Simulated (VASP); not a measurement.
# Cd2TeS (alpha-NaFeO2 type (invented)) (R-3m) in VASP: relaxation of cell and atoms with PBE

Aim: the relaxation of cell and atoms of Cd2TeS (alpha-NaFeO2 type (invented)) with PBE.

Program: VASP 6.6.1. These are calculated values, not measurements. Logs are shortened: lines on timing, memory, paths and dates and some standing lists are left out, and cuts for length are marked.

**1. The cell of the first run**

Symmetry: R-3m, No. 166, trigonal system. The conventional cell has a = 4.100 Å, b = 4.100 Å, c = 20.349 Å, α = 90.00°, β = 90.00°, γ = 120.00°. Within 3.7 Å of S (site symmetry -3m) lie 6 Cd at 2.81 Å. Within 4.2 Å of Te (site symmetry -3m) lie 6 Cd at 3.02 Å and 6 Te at 4.10 Å and 6 S at 4.14 Å. Within 3.9 Å of Cd (site symmetry 3m) lie 3 S at 2.81 Å and 3 Te at 3.02 Å and 3 Cd at 3.84 Å.

**2. Relaxation of cell and atoms, PBE**

Contents of INCAR:

```
PREC = Accurate ; ENCUT = 600
EDIFF = 1E-6 ; ISMEAR = 0
SIGMA = 0.1 ; LREAL = F
LASPH = T ; NELM = 100
ALGO = Normal ; ISIF = 3
LWAVE = F ; LCHARG = F
GGA = PE ; IBRION = 2
NSW = 100 ; EDIFFG = -0.005
```

Contents of KPOINTS:

```
regular mesh
0
Gamma
  12 12 12
```

Contents of POSCAR:

```
Cd2TeS
1.0
    2.0501402959      1.1836492163      6.7830134027
   -2.0501402959      1.1836492163      6.7830134027
    0.0000000000     -2.3672979389      6.7830134889
S Te Cd
1 1 2
Direct
    1.0000000000      0.0000000000      0.0000000000
    0.5000000000      0.5000000000      0.5000000000
    0.2591049810      0.2591049810      0.2591049810
    0.7408950190      0.7408950190      0.7408950190
```

Potentials or basis: VASP PAW PBE potentials, release 64 (S, Te, Cd).

Run with:

```console
cat potpaw_PBE.64/S/POTCAR potpaw_PBE.64/Te/POTCAR potpaw_PBE.64/Cd/POTCAR > POTCAR
mpirun -np 1 vasp_std > vasp.out
```

OUTCAR:

```text
PREC = Accurate
   ENCUT = 600
   EDIFF = 1E-6
   ISMEAR = 0
   LREAL = F
   LASPH = T
   NELM = 100
   ISIF = 3
   GGA = PE
   IBRION = 2
   NSW = 100
   EDIFFG = -0.005

 ion  position               nearest neighbor table
   1  0.000  0.000  0.000-   4 2.81   4 2.81   3 2.81   3 2.81   4 2.81   3 2.81
   2  0.500  0.500  0.500-   3 3.02   3 3.02   4 3.02   4 3.02   3 3.02   4 3.02
   3  0.259  0.259  0.259-   1 2.81   1 2.81   1 2.81   2 3.02   2 3.02   2 3.02
   4  0.741  0.741  0.741-   1 2.81   1 2.81   1 2.81   2 3.02   2 3.02   2 3.02

  LATTYP: Found a trigonal (rhomboedric) cell.
 ALAT       =     7.1842446730
 COS(alpha) =     0.8371323125

  Lattice vectors:

 A1 = (   2.0501402959,   1.1836492163,   6.7830134027)
 A2 = (  -2.0501402959,   1.1836492163,   6.7830134027)
 A3 = (   0.0000000000,  -2.3672979389,   6.7830134889)

Analysis of symmetry for initial positions (statically):
=====================================================================
 Subroutine PRICEL returns:
 Original cell was already a primitive cell.

 Routine SETGRP: Setting up the symmetry group for a
 trigonal (rhombohedral) supercell.

 Subroutine GETGRP returns: Found 12 space group operations
 (whereof 12 operations were pure point group operations)
 out of a pool of 12 trial point group operations.

The static configuration has the point symmetry D_3d.

Analysis of symmetry for dynamics (positions and initial velocities):
=====================================================================
 Subroutine PRICEL returns:
 Original cell was already a primitive cell.

 Routine SETGRP: Setting up the symmetry group for a
 trigonal (rhombohedral) supercell.

 Subroutine GETGRP returns: Found 12 space group operations
 (whereof 12 operations were pure point group operations)
 out of a pool of 12 trial point group operations.

The dynamic configuration has the point symmetry D_3d.

 Subroutine INISYM returns: Found 12 space group operations
 (whereof 12 operations are pure point group operations),
 and found     1 'primitive' translations

----------------------------------------------------------------------------------------

                                     Primitive cell

  volume of cell :      98.7599

  direct lattice vectors                    reciprocal lattice vectors
     2.050140296  1.183649216  6.783013403     0.243885748  0.140807504  0.049142363
[... 93 lines left out ...]
   NSW    =    100    number of steps for IOM
   IBRION =      2    ionic relax: 0-MD 1-quasi-New 2-CG
   NFREE  =      1    steps in history (QN), initial steepest desc. (CG)
   ISIF   =      3    stress and relaxation
   ISYM   =      2    0-nonsym 1-usesym 2-fastsym
   POTIM  = 0.5000    time-step for ionic-motion
   TEBEG  =    0.0;   TEEND  =   0.0 temperature during run
   PSTRESS=    0.0 pullay stress
   NELECT =      36.0000    total number of electrons
   NUPDOWN=      -1.0000    fix difference up-down
   EMIN   =  10.00;   EMAX   =-10.00  energy-range for DOS
   EFERMI =   0.00;   METHOD = LEGACY
   ISMEAR =     0;   SIGMA  =   0.10  broadening in eV -4-tet -1-fermi 0-gaus
   EFERMI_NEDOS =   21; number of points for ismear=-14 and -15
   IALGO  =     38    algorithm
   IMIX   =      4    mixing-type and parameters
     AMIX     =   0.40;   BMIX     =  1.00
     AMIX_MAG =   1.60;   BMIX_MAG =  1.00
  volume/ion in A,a.u.               =      24.69       166.62
  Fermi-wavevector in a.u.,A,eV,Ry     =   1.169451  2.209943 18.607553  1.367617
  Thomas-Fermi vector in A             =   2.305924
   LORBIT       =      0    0 simple, 1 ext, 2 COOP (PROOUT), +10 PAW based schemes
   GGA     = PE    functional components
   LHFCALC =     F    Hartree Fock is set to
   AEXX    =    0.0000 exact exchange contribution
   IVDW    =     0    specifies the selected vdW correction
   LEPSILON=     F    determine dielectric tensor
   LRPA    =     F    only Hartree local field effects (RPA)
 conjugate gradient relaxation of ions
 non-spin polarized calculation
 Gauss-broadening in eV      SIGMA  =   0.10
  energy-cutoff  :      600.00
  volume of cell :       98.76
 maximum number of plane-waves:      3322
 NGX is ok and might be reduce to    60
   NGX = 29   NGY = 29   NGZ = 29

--------------------------------------- Ionic step        1  -------------------------------------------

 number of electron      36.0000000 magnetization

 Free energy of the ion-electron system (eV)
  ---------------------------------------------------
  ext. energy  EPLUGINS =         0.00000000
  ---------------------------------------------------
  free energy    TOTEN  =       -10.14677776 eV

  energy without entropy =      -10.14251217  energy(sigma->0) =      -10.14464496

------------------------ aborting loop because EDIFF is reached ----------------------------------------

  FORCE on cell =-STRESS in cart. coord.  units (eV):
  Direction    XX          YY          ZZ          XY          YZ          ZX
  --------------------------------------------------------------------------------------
  -------------------------------------------------------------------------------------
  Total       -0.0234028     -0.0234028      0.1843231      0.0000000      0.0000000      0.0000000
  in kB       -0.3796622     -0.3796622      2.9902671      0.0000000      0.0000001      0.0000000
  external PRESSURE =       0.7436475 kB  Pullay stress =       0.0000000 kB
[... 101 lines left out ...]
--------------------------------------- Ionic step        4  -------------------------------------------

 number of electron      36.0000000 magnetization

 Free energy of the ion-electron system (eV)
  ---------------------------------------------------
  ext. energy  EPLUGINS =         0.00000000
  ---------------------------------------------------
  free energy    TOTEN  =       -10.14747485 eV

  energy without entropy =      -10.14313032  energy(sigma->0) =      -10.14530259

 E-fermi :   3.8011     XC(G=0):  -9.9622

 val. band max:        3.7885523820   @ k =   0.4167   0.2500   0.2500
 cond. band min:       3.8012535732   @ k =   0.5000   0.5000   0.3333
 fundamental gap:      0.0127011911
 Fermi energy:         3.8011437984

 k-point     1 :       0.0000    0.0000    0.0000
  band No.  band energies     occupation
      1      -9.0588      2.00000
      2      -7.3986      2.00000
      3      -4.7909      2.00000
      4      -4.7909      2.00000
      5      -4.7001      2.00000
      6      -4.5873      2.00000
[... 589 lines left out ...]
     21       8.0449      0.00000
     22       8.9732      0.00000

 [... further k-points ...]
[... 5 lines left out ...]
  --------------------------------------------------------------------------------------
  -------------------------------------------------------------------------------------
  Total       -0.0035014     -0.0035014     -0.0085715      0.0000000     -0.0000000      0.0000000
  in kB       -0.0567338     -0.0567338     -0.1388864      0.0000000     -0.0000000      0.0000000
  external PRESSURE =      -0.0841180 kB  Pullay stress =       0.0000000 kB
[... 19 lines left out ...]
  FREE ENERGIE OF THE ION-ELECTRON SYSTEM (eV)
  ---------------------------------------------------
  free  energy   TOTEN  =       -10.1474748526 eV

  energy  without entropy=      -10.1431303209  energy(sigma->0) =      -10.14530259

 reached required accuracy - stopping structural energy minimisation
```

CONTCAR:

```text
Cd2TeS
   1.00000000000000
     2.0458883497408604    1.1811943549261275    6.8195160175579206
    -2.0458883497408604    1.1811943549261275    6.8195160175579206
     0.0000000000000000   -2.3623882134948420    6.8195161035794039
  S               Te              Cd
     1     1     2
Direct
     1.0000000000000000    1.0000000000000000    1.0000000000000000
     0.5000000000000000    0.5000000000000000    0.5000000000000000
     0.2589290259782421    0.2589290259782421    0.2589290259782421
     0.7410709740217579    0.7410709740217579    0.7410709740217579

  0.00000000E+00  0.00000000E+00  0.00000000E+00
  0.00000000E+00  0.00000000E+00  0.00000000E+00
  0.00000000E+00  0.00000000E+00  0.00000000E+00
  0.00000000E+00  0.00000000E+00  0.00000000E+00
```

Run time: 41 min. Hardware: 1 thread of Intel Xeon Platinum 8259CL at 2.50GHz (Skylake/Cascade Lake), shared host; peak memory 0.91 GiB.

Results:

```yaml
Free_energy: -10.1475 eV
Relaxed_volume: 24.72 Å³/atom
Relaxed_cell: a = 7.217 Å, b = 7.217 Å, c = 7.217 Å, α = 32.94°, β = 32.94°, γ = 32.94°
Space_group_after_relaxing_to_0.1_Å: R-3m (No. 166)
Energy_gained_by_relaxing: 0.2 meV/atom
Ionic_steps: 4
Pressure_after_relaxing: 0.0 GPa
Band_gap_on_the_k_mesh: zero (bands 18 and 19 overlap by 0.67 eV)
```

Forces on the atoms (eV/Å):
```
S    0.000  0.000  0.000
Te   0.000  0.000  0.000
Cd   0.000  0.000  0.002
Cd   0.000  0.000 -0.002
```

The path:
```
step  energy change (eV)  largest force (eV/Å)  pressure (GPa)  volume (Å³)
   1              0.0000                0.0254            0.07        98.76
   2             -0.0004                0.0162           -0.02        98.92
   3             -0.0006                0.0061           -0.12        99.10
   4             -0.0007                0.0023           -0.01        98.88
```

Final structure:
```xyz
4
Lattice="2.0459 1.1812 6.8195 -2.0459 1.1812 6.8195 0.0000 -2.3624 6.8195" Properties=species:S:1:pos:R:3 pbc="T T T"
S     0.0000    0.0000   20.4585
Te    0.0000    0.0000   10.2293
Cd    0.0000    0.0000    5.2973
Cd    0.0000    0.0000   15.1612
```

Caveat: semilocal functionals underestimate gaps, and a narrow one can read as zero; spin-orbit coupling is left out, which moves the levels of the heavy elements.
